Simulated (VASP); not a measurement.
Calculation: PBEsol GGA, VASP's PBE PAW potentials (set 64) (plane waves; VASP).

Input for VASP

File KPOINTS:
```
Automatic
0
G
6 6 4
0 0 0
```

**INCAR**
```
# general
SYSTEM              = Si
PREC                = Accurate
ENCUT               = 500
LREAL               = F
LASPH               = T

# electronic loop
EDIFF               = 1E-6
NELM                = 100
ALGO                = Normal

# smearing
ISMEAR              = 0
SIGMA               = 0.05

# functional
GGA                 = PS

# ions
IBRION              = 2
NSW                 = 30
ISIF                = 3
EDIFFG              = -0.01

# output
LWAVE               = F
LCHARG              = F

# other
LATTICE_CONSTRAINTS = .FALSE. .FALSE. .TRUE.
```

POSCAR:
```
Si
1
    3.8923064583     0.0000000000     0.0000000000
    0.0000000000     3.8923064583     0.0000000000
    0.0000000000     0.0000000000     5.3681033969
Si
4
Direct
  0.0000000000   0.0000000000   0.0000000000
  0.5000000000   0.0000000000   0.2500000000
  0.5000000000   0.5000000000   0.5000000000
  0.0000000000   0.5000000000   0.7500000000
```

POTCAR, in this order: Si (PBE.64 set). Program: vasp_std.

Output of the run:

### OSZICAR
```
       N       E                     dE             d eps       ncg     rms          rms(c)
DAV:   1     0.292767259771E+02    0.29277E+02   -0.59511E+03   720   0.104E+03
DAV:   2    -0.210163996479E+02   -0.50293E+02   -0.46210E+02  1008   0.140E+02
DAV:   3    -0.233510576914E+02   -0.23347E+01   -0.22669E+01   928   0.284E+01
DAV:   4    -0.233879600200E+02   -0.36902E-01   -0.36851E-01   872   0.450E+00
DAV:   5    -0.233887375285E+02   -0.77751E-03   -0.77671E-03   908   0.581E-01    0.689E+00
DAV:   6    -0.230926214166E+02    0.29612E+00   -0.13879E-01   828   0.206E+00    0.414E+00
DAV:   7    -0.229565200842E+02    0.13610E+00   -0.27005E-01   828   0.293E+00    0.237E-01
DAV:   8    -0.229576441670E+02   -0.11241E-02   -0.14862E-02   856   0.822E-01    0.914E-02
DAV:   9    -0.229577726483E+02   -0.12848E-03   -0.49124E-04   880   0.153E-01    0.772E-02
DAV:  10    -0.229578155886E+02   -0.42940E-04   -0.11387E-04   844   0.677E-02    0.329E-02
DAV:  11    -0.229578160340E+02   -0.44538E-06   -0.24000E-06   812   0.114E-02
   1 F= -.22957816E+02 E0= -.22957816E+02  d E =-.229578E+02
       N       E                     dE             d eps       ncg     rms          rms(c)
DAV:   1    -0.229578833587E+02   -0.67770E-04   -0.93245E-04   812   0.185E-01    0.222E-02
DAV:   2    -0.229578756630E+02    0.76957E-05   -0.33326E-05   848   0.382E-02    0.143E-02
DAV:   3    -0.229578695316E+02    0.61315E-05   -0.96539E-06   828   0.173E-02    0.395E-03
DAV:   4    -0.229578694256E+02    0.10595E-06   -0.29285E-07   492   0.408E-03
   2 F= -.22957869E+02 E0= -.22957869E+02  d E =-.533916E-04
```

**OUTCAR**
```
------------------------ aborting loop because EDIFF is reached ----------------------------------------
  FORCE on cell =-STRESS in cart. coord.  units (eV):
  Direction    XX          YY          ZZ          XY          YZ          ZX
  --------------------------------------------------------------------------------------
  Total       -0.9558981     -0.9558981      0.0088368      0.0000000      0.0000000      0.0000000
  in kB      -18.8107391    -18.8107391      0.1738951      0.0000000      0.0000000      0.0000000
  external PRESSURE =     -12.4825277 kB  Pullay stress =       0.0000000 kB
  volume of cell :       81.42
      direct lattice vectors                 reciprocal lattice vectors
     3.892306458  0.000000000  0.000000000     0.256917077  0.000000000  0.000000000
     0.000000000  3.892306458  0.000000000     0.000000000  0.256917077  0.000000000
     0.000000000  0.000000000  5.374056735     0.000000000  0.000000000  0.186079167
 POSITION                                       TOTAL-FORCE (eV/Angst)
 -----------------------------------------------------------------------------------
      3.89231      0.00000      0.00000         0.000000      0.000000      0.000000
      1.94615      3.89231      1.34351        -0.000000     -0.000000     -0.000000
      1.94615      1.94615      2.68703         0.000000     -0.000000     -0.000000
      3.89231      1.94615      4.03054         0.000000      0.000000     -0.000000
 -----------------------------------------------------------------------------------
    total drift:                               -0.000000     -0.000000     -0.000000
  FREE ENERGIE OF THE ION-ELECTRON SYSTEM (eV)
  ---------------------------------------------------
  free  energy   TOTEN  =       -22.9578694256 eV

  energy  without entropy=      -22.9578691731  energy(sigma->0) =      -22.95786930

 reached required accuracy - stopping structural energy minimisation
```
(Selected blocks of OUTCAR.)

CONTCAR:
```
Si
   1.00000000000000
     3.8923064583000002    0.0000000000000000    0.0000000000000000
     0.0000000000000000    3.8923064583000002    0.0000000000000000
     0.0000000000000000    0.0000000000000000    5.3740567352465138
  Si
     4
Direct
     1.0000000000000000    0.0000000000000000    0.0000000000000000
     0.5000000000000000    1.0000000000000000    0.2500000000000000
     0.5000000000000000    0.5000000000000000    0.5000000000000000
     1.0000000000000000    0.5000000000000000    0.7500000000000000
```

The compound is Si in the diamond structure. This is a bulk cell strained like a (001) film, with both in-plane lengths held at a nominal strain of +1 %. The 6×6×4 mesh is coarse and samples the in-plane and c axes differently, which by itself can distort the cell slightly, so the strain and the relaxed c are only rough: a precise strain response needs a denser mesh. Symmetry was kept, so distortions that lower it aren't found.
